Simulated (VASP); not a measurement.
A convergence study with VASP on TiAl (L1_0): a few settings are varied, all else stays as given below, so the limit is that of these other settings. The cell's lengths are 1 % over those of the tabulated start and one atom is moved, so it is off equilibrium.

```
AlTi
1.0
    2.85830     0.00000     0.00000
    0.00000     2.85830     0.00000
    0.00000     0.00000     4.11070
Ti Al
1 1
Direct
  0.00000   0.00000   0.00000
  0.52120   0.50000   0.50000
```

Computed with PBE GGA, VASP's PBE PAW potentials (set 64) (plane waves; VASP). The last row used: LREAL = Auto, 600 eV cut-off, 10×10×7 Γ-centred mesh, first-order Methfessel-Paxton smearing of 0.10 eV, potentials Ti_sv Al.

| setting | E (eV/atom) | pressure (GPa) | largest force (eV/Å) | plane waves |
|---|---|---|---|---|
| ENCUT = 300, LREAL = .FALSE., PREC = Normal | -6.1782 | -3.57 | 0.242 | 416 |
| ENCUT = 400, LREAL = .FALSE., PREC = Normal | -6.1826 | -3.81 | 0.242 | 625 |
| ENCUT = 500, LREAL = .FALSE., PREC = Normal | -6.1847 | -3.51 | 0.242 | 888 |
| ENCUT = 600, LREAL = .FALSE., PREC = Normal | -6.1848 | -3.50 | 0.242 | 1144 |
| ENCUT = 500, LREAL = .FALSE., PREC = Accurate | -6.1847 | -3.51 | 0.242 | 888 |
| ENCUT = 600, LREAL = .FALSE., PREC = Accurate | -6.1848 | -3.50 | 0.242 | 1144 |
| ENCUT = 300, LREAL = Auto, PREC = Normal | -6.1788 | -3.59 | 0.230 | 416 |
| ENCUT = 400, LREAL = Auto, PREC = Normal | -6.1821 | -3.71 | 0.235 | 625 |
| ENCUT = 500, LREAL = Auto, PREC = Normal | -6.1843 | -3.48 | 0.253 | 888 |
| ENCUT = 600, LREAL = Auto, PREC = Normal | -6.1847 | -3.52 | 0.243 | 1144 |
| ENCUT = 300, LREAL = Auto, PREC = Accurate | -6.1774 | -3.62 | 0.242 | 416 |
| ENCUT = 400, LREAL = Auto, PREC = Accurate | -6.1825 | -3.80 | 0.242 | 625 |
| ENCUT = 500, LREAL = Auto, PREC = Accurate | -6.1853 | -3.49 | 0.241 | 888 |
| ENCUT = 600, LREAL = Auto, PREC = Accurate | -6.1848 | -3.49 | 0.242 | 1144 |

Left out are rungs that failed or repeat a setting and relaxations that didn't move; long series are thinned to 24 rows.

The compound is TiAl in the L1_0 structure. The cell was not relaxed at this level, it is distorted from the ideal structure. The electron count is odd and the run is not spin-polarised, which forces a metal.
